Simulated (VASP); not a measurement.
# A slab model of Au(110)

Wanted: what it costs to take an electron out of Au(110), held as cut.

Main program and level: VASP 6.6.1; PBE; plane waves and PAW (Au).

### 1. Set-up

The cell holds 6 atoms: 6 Au. Cell: a = 4.080 Å, b = 2.885 Å, c = 25.212 Å, α = 90.0°, β = 90.0°, γ = 90.0°. Vacuum lies along c.

As a file:

```
Au
1.0
     4.08000    0.00000    0.00000
     0.00000    2.88500    0.00000
     0.00000    0.00000   25.21249
Au
6
Direct
  0.50000 0.50000 0.35697
  0.00000 0.00000 0.41418
  0.50000 0.50000 0.47139
  0.00000 0.00000 0.52861
  0.50000 0.50000 0.58582
  0.00000 0.00000 0.64303
```

### 2. Vacuum level and density of states

A static run writes the electrostatic potential without exchange and correlation (LVHAR), which is flat in the vacuum and gives the level to count from. The dipole correction cancels the field that unlike faces would set up across the vacuum.

Contents of INCAR:

```
SYSTEM = Au
PREC = Normal
ENCUT = 300
EDIFF = 1E-06
NELM = 120
ISMEAR = -1
SIGMA = 0.1
LREAL = .FALSE.
ALGO = Fast
GGA = PE
NBANDS = 50
LORBIT = 11
LWAVE = .FALSE.
LCHARG = .TRUE.
IDIPOL = 3
LDIPOL = .TRUE.
DIPOL = 0.5 0.5 0.5
LVHAR = .TRUE.
LVACPOTAV = .TRUE.
LELF = .TRUE.
NEDOS = 1500
```

Contents of POSCAR:

```
Au
1.0
    4.0800000000      0.0000000000      0.0000000000
    0.0000000000      2.8849956672      0.0000000000
    0.0000000000      0.0000000000     25.2124891681
Au
6
Direct
    0.5000000000      0.5000000000      0.3569659441
    0.0000000000      0.0000000000      0.4141795665
    0.5000000000      0.5000000000      0.4713931888
    0.0000000000      0.0000000000      0.5286068112
    0.5000000000      0.5000000000      0.5858204335
    0.0000000000      0.0000000000      0.6430340559
```

Contents of KPOINTS:

```
Automatic mesh
0
Gamma
12 18 1
0 0 0
```

Contents of KPOINTS_OPT:

```
Line mode
14
Line-mode
Reciprocal
  0.00000000   0.00000000   0.00000000 GAMMA
 -0.50000000   0.00000000   0.00000000 X

 -0.50000000   0.00000000   0.00000000 X
 -0.50000000  -0.50000000   0.00000000 S

 -0.50000000  -0.50000000   0.00000000 S
  0.00000000  -0.50000000   0.00000000 Y

  0.00000000  -0.50000000   0.00000000 Y
  0.00000000   0.00000000   0.00000000 GAMMA

  0.00000000   0.00000000   0.00000000 GAMMA
 -0.50000000  -0.50000000   0.00000000 S
```

Potentials, in the order of the species: Au (PBE family, release 64).

Started as:

```
$ mpirun -np 2 vasp_std
```

Log:

```text
[banner, memory and clock lines left out]
running    2 mpi-ranks, on    1 nodes
 distrk:  each k-point on    2 cores,    1 groups
 distr:  one band on    1 cores,    2 groups

 POSCAR found type information on POSCAR Au
 POSCAR found :  1 types and       6 ions
 LDA part: xc-table for (Slater+PW92), standard interpolation
 POSCAR, INCAR and KPOINTS ok, starting setup
 FFT: planning ... GRIDC
 FFT: planning ... GRID_SOFT
 FFT: planning ... GRID
 WAVECAR not read
 entering main loop
       N       E                     dE             d eps       ncg     rms          rms(c)
DAV:   1     0.319536009226E+03    0.31954E+03   -0.21617E+04  7216   0.721E+02
DAV:   2    -0.656398799854E+01   -0.32610E+03   -0.29888E+03  8220   0.195E+02
DAV:   3    -0.192719435211E+02   -0.12708E+02   -0.12476E+02  8106   0.382E+01
DAV:   4    -0.194195370650E+02   -0.14759E+00   -0.14750E+00  8278   0.437E+00
DAV:   5    -0.194220229783E+02   -0.24859E-02   -0.24857E-02  8072   0.569E-01    0.193E+01
RMM:   6    -0.180529129291E+02    0.13691E+01   -0.32709E+00  7437   0.797E+00    0.133E+01
RMM:   7    -0.180378855139E+02    0.15027E-01   -0.88553E-01  7179   0.360E+00    0.407E+00
RMM:   8    -0.179658365765E+02    0.72049E-01   -0.26777E-01  7853   0.191E+00    0.152E+00
RMM:   9    -0.179451121454E+02    0.20724E-01   -0.24035E-02  7394   0.664E-01    0.299E-01
RMM:  10    -0.179447019089E+02    0.41024E-03   -0.24298E-03  7750   0.210E-01    0.879E-02
RMM:  11    -0.179447722039E+02   -0.70295E-04   -0.24647E-04  8134   0.628E-02    0.475E-02
RMM:  12    -0.179448199250E+02   -0.47721E-04   -0.48958E-05  8476   0.298E-02    0.153E-02
WARNING in EDDRMM: call to ZHEGV failed, returncode =   8  4     25
RMM:  13    -0.179448237254E+02   -0.38005E-05   -0.10597E-05  8411   0.130E-02    0.808E-03
RMM:  14    -0.179448405427E+02   -0.16817E-04   -0.38251E-06  7215   0.727E-03    0.346E-03
RMM:  15    -0.179448402998E+02    0.24290E-06   -0.11349E-06  6086   0.384E-03
|                                                                             |
|           W    W    AA    RRRRR   N    N  II  N    N   GGGG   !!!           |
|           W    W   A  A   R    R  NN   N  II  NN   N  G    G  !!!           |
|           W    W  A    A  R    R  N N  N  II  N N  N  G       !!!           |
|           W WW W  AAAAAA  RRRRR   N  N N  II  N  N N  G  GGG   !            |
|           WW  WW  A    A  R   R   N   NN  II  N   NN  G    G                |
|           W    W  A    A  R    R  N    N  II  N    N   GGGG   !!!           |
|                                                                             |
|     Did not find any points to average over, which means that no vacuum     |
|     field-free region was found. Please increase the size of  your cell     |
|     in the dimension of the dipole correction to obtain accurate            |
|     workfunction values.                                                    |
|                                                                             |

   1 F= -.17944840E+02 E0= -.17912346E+02  d E =-.649892E-01
 Start KPOINTS_OPT (optional k-point list driver)
k-point batch [1-70\70]
       N       E                     dE             ncg
DAV:   1     0.571255374183E+04   -0.77615E+05     7320
DAV:   2    -0.170507380786E+05   -0.22763E+05     8280
DAV:   3    -0.178651601483E+05   -0.81442E+03     8078
DAV:   4    -0.178750880745E+05   -0.99279E+01     8388
DAV:   5    -0.178752730207E+05   -0.18495E+00     8060
DAV:   6    -0.178752795736E+05   -0.65529E-02     8474
DAV:   7    -0.178752798072E+05   -0.23360E-03     7850
DAV:   8    -0.178752798164E+05   -0.91735E-05     6104
DAV:   9    -0.178752798172E+05   -0.84600E-06     4736
```

It took 98 s on 2 MPI ranks of Intel Xeon 6975P-C (Granite Rapids), shared host; peak memory 0.74 GiB.

The logs omit lines about the potential files and the build; timing stands in the text.

From OUTCAR (step 2):

```text
ion  position               nearest neighbor table
   1  0.500  0.500  0.357-   3 2.88   2 2.88   2 2.88   2 2.88   2 2.88
   2  0.000  0.000  0.414-   3 2.88   3 2.88   3 2.88   3 2.88   4 2.88   1 2.88   1 2.88   1 2.88
                             1 2.88
   3  0.500  0.500  0.471-   2 2.88   2 2.88   2 2.88   2 2.88   5 2.88   1 2.88   4 2.88   4 2.88
                             4 2.88   4 2.88
   4  0.000  0.000  0.529-   5 2.88   5 2.88   5 2.88   5 2.88   2 2.88   6 2.88   3 2.88   3 2.88
                             3 2.88   3 2.88
   5  0.500  0.500  0.586-   4 2.88   4 2.88   4 2.88   4 2.88   3 2.88   6 2.88   6 2.88   6 2.88
                             6 2.88
   6  0.000  0.000  0.643-   4 2.88   5 2.88   5 2.88   5 2.88   5 2.88

  LATTYP: Found a simple orthorhombic cell.
 ALAT       =     2.8849956672
 B/A-ratio  =     1.4142135624
 C/A-ratio  =     8.7391774812

 Subroutine GETGRP returns: Found  8 space group operations
 (whereof  4 operations were pure point group operations)

The static configuration has the point symmetry C_2v.
 The point group associated with its full space group is D_2h.

 Found     70 irreducible k-points:

   k-points           NKPTS =     70   k-points in BZ     NKDIM =     70   number of bands    NBANDS=     50

   dimension x,y,z NGX =    18 NGY =   12 NGZ =  108
   dimension x,y,z NGXF=    36 NGYF=   24 NGZF=  216

   ENCUT  =  300.0 eV  22.05 Ry    4.70 a.u.   5.76  4.07 35.61*2*pi/ulx,y,z

   NELECT =      66.0000    total number of electrons

 k-points in reciprocal lattice and weights: Automatic mesh
   0.00000000  0.00000000  0.00000000       0.005
   0.08333333  0.00000000  0.00000000       0.009
   0.16666667  0.00000000  0.00000000       0.009
   0.25000000  0.00000000  0.00000000       0.009
   0.33333333  0.00000000  0.00000000       0.009
   0.41666667  0.00000000  0.00000000       0.009
   0.50000000  0.00000000  0.00000000       0.005
   0.00000000  0.05555556  0.00000000       0.009
   0.08333333  0.05555556  0.00000000       0.019
[...]
0.41666667  0.50000000  0.00000000       0.009
   0.50000000  0.50000000  0.00000000       0.005

 dipolmoment           0.000000      0.000000      0.000000 electrons x Angstroem

 average (electrostatic) potential at core
       1 -72.9273       2 -73.4935       3 -73.6319       4 -73.6319       5 -73.4935
       6 -72.9273

 E-fermi :  -0.0428

 k-point     1 :       0.0000    0.0000    0.0000
  band No.  band energies     occupation
    ...
     30      -2.0208      2.00000
     31      -1.8714      2.00000
     32      -1.8448      2.00000
     33      -1.6326      2.00000
     34      -0.5401      1.98625
     35       1.5872      0.00000
     36       2.2139      0.00000
     37       3.7726      0.00000
     38       4.6316      0.00000
     39       4.6906      0.00000
    ...

 k-point     2 :       0.0833    0.0000    0.0000
  band No.  band energies     occupation
    ...
     30      -2.0473      2.00000
     31      -1.8708      2.00000
     32      -1.8152      2.00000
     33      -1.6699      2.00000
     34      -0.5140      1.98217
     35       1.5968      0.00000
     36       1.6295      0.00000
     37       3.8788      0.00000
     38       3.9005      0.00000
     39       4.7486      0.00000
    ...

 k-point     3 :       0.1667    0.0000    0.0000
  band No.  band energies     occupation
    ...
     30      -2.0817      2.00000
     31      -1.8751      2.00000
     32      -1.7747      2.00000
     33      -1.7662      2.00000
     34      -0.4507      1.96671
     35       0.4898      0.00968
     36       1.7014      0.00000
     37       2.6563      0.00000
     38       4.0503      0.00000
     39       4.7427      0.00000
    ...

  Total        1.3062642     -0.2686781      2.7472034      0.0000000      0.0000000      0.0000000
  in kB        7.0521338     -1.4505137     14.8313387      0.0000000      0.0000000      0.0000000
  external PRESSURE =       6.8109862 kB  Pullay stress =       0.0000000 kB

  energy-cutoff  :      300.00
  volume of cell :      296.77
      direct lattice vectors                 reciprocal lattice vectors
     4.080000000  0.000000000  0.000000000     0.245098039  0.000000000  0.000000000
     0.000000000  2.884995667  0.000000000     0.000000000  0.346620971  0.000000000
     0.000000000  0.000000000 25.212489168     0.000000000  0.000000000  0.039662883

 POSITION                                       TOTAL-FORCE (eV/Angst)
 -----------------------------------------------------------------------------------
      2.04000      1.44250      9.00000         0.000000      0.000000     -0.031994
      0.00000      0.00000     10.44250         0.000000      0.000000     -0.730817
      2.04000      1.44250     11.88500         0.000000      0.000000      0.077545
      0.00000      0.00000     13.32749         0.000000      0.000000     -0.077545
      2.04000      1.44250     14.76999         0.000000      0.000000      0.730817
      0.00000      0.00000     16.21249         0.000000      0.000000      0.031994
 -----------------------------------------------------------------------------------
    total drift:                                0.000000      0.000000      0.000000

  FREE ENERGIE OF THE ION-ELECTRON SYSTEM (eV)
  ---------------------------------------------------
  free  energy   TOTEN  =       -17.9448402998 eV

  energy  without entropy=      -17.8798511313  energy(sigma->0) =      -17.91234572

 vacuum level on the upper side and lower side of the slab         4.919         4.919

 total charge
# of ion       s       p       d       tot
------------------------------------------
    1        0.562   0.206   8.793   9.561
    2        0.539   0.327   8.755   9.621
    3        0.533   0.351   8.766   9.650
    4        0.533   0.351   8.766   9.650
    5        0.539   0.327   8.755   9.621
    6        0.562   0.206   8.793   9.561
--------------------------------------------------
tot          3.270   1.768  52.626  57.664

[... 3 further parts left out ...]
```

This step gave:

* electronic cycles: 15
* electrons: 66
* free energy (TOTEN): -17.94 eV
* energy at zero smearing: -17.91 eV
* Fermi energy: -0.0428 eV
* labelled metallic, from the levels on this mesh: yes
* DOS at the Fermi level: 1.980 states/eV/cell
* dipole moment: 0, 0, 0 e·Å
* vacuum levels: 4.929, 4.929 eV
* work functions of the upper and lower face: 4.972, 4.972 eV

The electronic bands at the labelled points (eV, zero at the Fermi level; # counts the bands kept):

```csv
point,#30,#31,#32,#33,#34,#35,#36,#37
Γ,-1.98,-1.83,-1.80,-1.59,-0.50,1.63,2.26,3.81
0.46 of the way,-1.96,-1.85,-1.81,-1.72,-0.58,-0.03,1.43,2.14
X,-1.92,-1.86,-1.86,-1.80,-1.80,-0.56,-0.56,1.24
0.46 of the way,-2.17,-1.52,-1.52,-0.47,-0.47,1.05,1.05,3.15
S,-1.66,0.31,0.31,2.61,2.61,3.19,3.19,3.39
0.54 of the way,-1.69,0.11,0.11,1.19,1.19,2.60,2.60,4.33
Y,-1.68,-0.03,-0.03,0.53,0.53,1.41,1.41,3.96
0.46 of the way,-2.03,-1.68,-1.66,-1.54,0.59,3.05,4.11,5.35
Γ,-1.98,-1.83,-1.80,-1.59,-0.50,1.63,2.26,3.81
0.54 of the way,-2.00,-1.96,-1.66,-0.46,1.19,1.68,2.24,4.26
S,-1.66,0.31,0.31,2.61,2.61,3.19,3.19,3.39
```

Density of states against energy, zero at the Fermi level; read off at these points; values in states/eV/cell:

```csv
energy (eV),total,Au s,Au d
-10.00,9.5e-5,0,0
-9.50,0.0346,0.0203,0
-9.00,0.385,0.220,0.00336
-8.50,0.443,0.242,0.0101
-8.00,0.570,0.288,0.0316
-7.50,1.26,0.563,0.177
-7.00,2.60,0.746,1.02
-6.69,5.35,0.967,2.97
-6.50,6.23,0.857,3.86
-6.00,9.13,0.773,6.39
-5.50,7.92,0.395,5.95
-5.00,11.3,0.299,8.99
-4.50,14.0,0.262,11.6
-4.20,16.1,0.296,13.5
-4.00,14.5,0.271,12.2
-3.50,11.7,0.192,10.0
-3.29,14.3,0.177,12.5
-3.00,13.2,0.147,11.7
-2.50,13.1,0.0987,11.9
-2.00,17.2,0.174,16.0
-1.50,4.70,0.255,3.88
-1.00,1.56,0.228,0.905
-0.50,1.92,0.347,0.846
0.00,1.98,0.370,0.783
0.50,1.82,0.339,0.583
1.00,1.80,0.406,0.570
1.50,1.82,0.411,0.461
2.00,2.23,0.458,0.481
2.50,1.85,0.350,0.380
3.00,1.87,0.389,0.378
3.50,1.79,0.501,0.356
3.80,2.16,0.548,0.380
4.00,2.24,0.530,0.368
4.50,2.33,0.449,0.343
5.00,2.83,0.380,0.361
5.50,3.82,0.535,0.424
6.00,3.42,0.428,0.312
6.50,4.12,0.460,0.357
7.00,3.93,0.422,0.290
7.24,4.81,0.517,0.325
7.50,4.08,0.381,0.264
```

The planar average of the electrostatic potential oscillates, so the rows of the table below give means over windows of 1.46 Å about each position, cut where the curve ends. Its maxima inside the range that stand out by 2 % of the span (Å: eV): 9.7: -7.53, 11.2: -7.95, 12.6: -7.95, 14.0: -7.95, 15.5: -7.53. Its minima: 9.1: -10.2, 10.5: -11.0, 11.9: -11.2, 13.3: -11.2, 14.7: -11.0, 16.1: -10.2.

Zero at the Fermi level. The planar average of the electrostatic potential by height; means over each step:

height (Å), planar average of the electrostatic potential (eV) and a bar from the least value:
```
     0.73        5.0 ##############################
     2.19        5.0 ##############################
     3.65        5.0 ##############################
     5.11        5.0 ##############################
     6.57        4.9 ##############################
     8.03        0.2 ####################
     9.49       -8.9 #
    10.95       -9.5 
    12.41       -9.5 
    13.87       -9.5 
    15.33       -9.2 #
    16.79       -3.6 ############
    18.25        4.7 #############################
    19.71        5.0 ##############################
    21.17        5.0 ##############################
    22.63        5.0 ##############################
    24.09        5.0 ##############################
```

Density of states in the PAW spheres, an atom over height of the layer and energy from the Fermi level.

Ten even steps from '0' (0.04 states/eV) to '9' (2.98 states/eV), each cell a mean:
```
000000
000000
000000
000000
000000
333333
976679
965569
955559
955559
744447
665566
678876
476674
364463
244442
145541
135531
023320
011110
000000
000000
```
Columns: height of the layer (Å) from 9 to 16.2; rows upwards: energy from the Fermi level (eV) from -7.9 to 0.5.

Force by atom:

```csv
atom,x (eV/Å),y (eV/Å),z (eV/Å),size
Au1,0.000,0.000,-0.032,0.032
Au2,0.000,0.000,-0.731,0.731
Au3,0.000,0.000,0.078,0.078
Au4,0.000,0.000,-0.078,0.078
Au5,0.000,0.000,0.731,0.731
Au6,0.000,0.000,0.032,0.032
```

Electrostatic potential energy in the ca plane at fractional y = 0.000, with atoms of Au within 0.2 Å of it. With pseudopotentials it is smooth inside the atoms' cores, unlike the true potential.

Ten even steps from '0' (-60 eV) to '9' (5 eV), each cell a mean:
```
99999999999951002698510026995100279999999999
99999999999984225899842258998422589999999999
99999999999998778999987789999877899999999999
99999999999999999999999999999999999999999999
99999999999999999999999999999999999999999999
99999999999999999999999999999999999999999999
99999999999999999999999999999999999999999999
99999999999999889999998899999988999999999999
99999999999986557999864578998655799999999999
99999999999962003799620037996201379999999999
99999999999951001698500016985100169999999999
```
Columns run along c (16.0 Å, from fractional 0.21 to 0.84 of the cell; values clipped at the 3rd and 97th percentile), rows up along a (4.1 Å). Atoms in or near the plane, at fractional coordinates: Au at (0.41, 0.00), Au at (0.53, 0.00), Au at (0.64, 0.00).

ELF in the ca plane at fractional y = 0.000, with atoms of Au within 0.2 Å of it. It is the smooth field of the valence electrons, not physical close to the nuclei.

Ten even steps from '0' (0.00) to '9' (0.36), each cell a mean:
```
00015000124794003866840038669400398532051000
00003001234687557855885577558855897421140000
00000012345667887655678875556899875321021000
00110123466655455555555555555556543110000000
00050123566654334555543345555443211000100000
00091123566654324555543345555432210000000000
00830123466654444555544445555555432100010000
00500012355666776555567765555678764210000000
00000012234578888755788887557988986421110000
00001001124695115866851158569611597531000000
00000000124792002876832228679300298532100000
```
Columns run along c (16.0 Å, from fractional 0.21 to 0.84 of the cell), rows up along a (4.1 Å). Atoms in or near the plane, at fractional coordinates: Au at (0.41, 0.00), Au at (0.53, 0.00), Au at (0.64, 0.00).

Valence density in the ca plane at fractional y = 0.000, with atoms of Au within 0.2 Å of it. It is the smooth field of the valence electrons, not physical close to the nuclei.

Values in e/Å³, 6 rows by 16 columns, each cell a mean:
```
0.0 0.0 0.0 0.1 0.9 2.7 0.6 1.1 2.6 0.5 1.3 2.5 0.3 0.0 0.0 0.0
0.0 0.0 0.0 0.1 0.3 0.5 0.2 0.3 0.5 0.2 0.3 0.5 0.1 0.0 0.0 0.0
0.0 0.0 0.0 0.2 0.2 0.1 0.2 0.2 0.1 0.2 0.2 0.1 0.0 0.0 0.0 0.0
0.0 0.0 0.0 0.2 0.2 0.1 0.2 0.2 0.2 0.2 0.2 0.1 0.0 0.0 0.0 0.0
0.0 0.0 0.0 0.1 0.4 1.0 0.3 0.4 0.9 0.3 0.5 0.9 0.1 0.0 0.0 0.0
0.0 0.0 0.0 0.1 1.1 3.4 0.7 1.3 3.3 0.6 1.7 3.1 0.4 0.0 0.0 0.0
```
Columns run along c (16.0 Å, from fractional 0.21 to 0.84 of the cell), rows up along a (4.1 Å). Atoms in or near the plane, at fractional coordinates: Au at (0.41, 0.00), Au at (0.53, 0.00), Au at (0.64, 0.00).

Only the dipole across the slab is computed (IDIPOL = 3); zeros along the plane are no results.

The map of layer states is cut here 0.5 eV above the Fermi level, so it leaves out the states above that.

The vacuum level lies 4.97 eV above the Fermi level at the upper face; both faces agree, as the slab has next to no dipole.

The program found no field-free point at its default tolerance, and its printed vacuum level lies off the flat part of the planar average, by -0.01 eV at the upper face; the levels here are read from the flat part.

On this mesh the fine structure of the density of states is sampling noise, and high empty states may be cut by the number of bands.

(Part 1 of 2 ends here.)

[Lines on the potential files, build, host, timing and source positions are cut from VASP's logs without a mark.]

[Logs are printed without paths, hosts, clocks, repeated set-up lines and the standing remarks that a program may print on its own settings, such as how far it seeks lower states.]

[Hosts, paths, dates, database ids (printed as entryN), source tags and the programs' standing remarks are cut or masked in the printed files.]

[In band tables of VASP the shares of atoms and orbitals are scaled to a sum of 1 inside the atoms' spheres.]

[Runs that stopped without an error message from VASP are left out.]
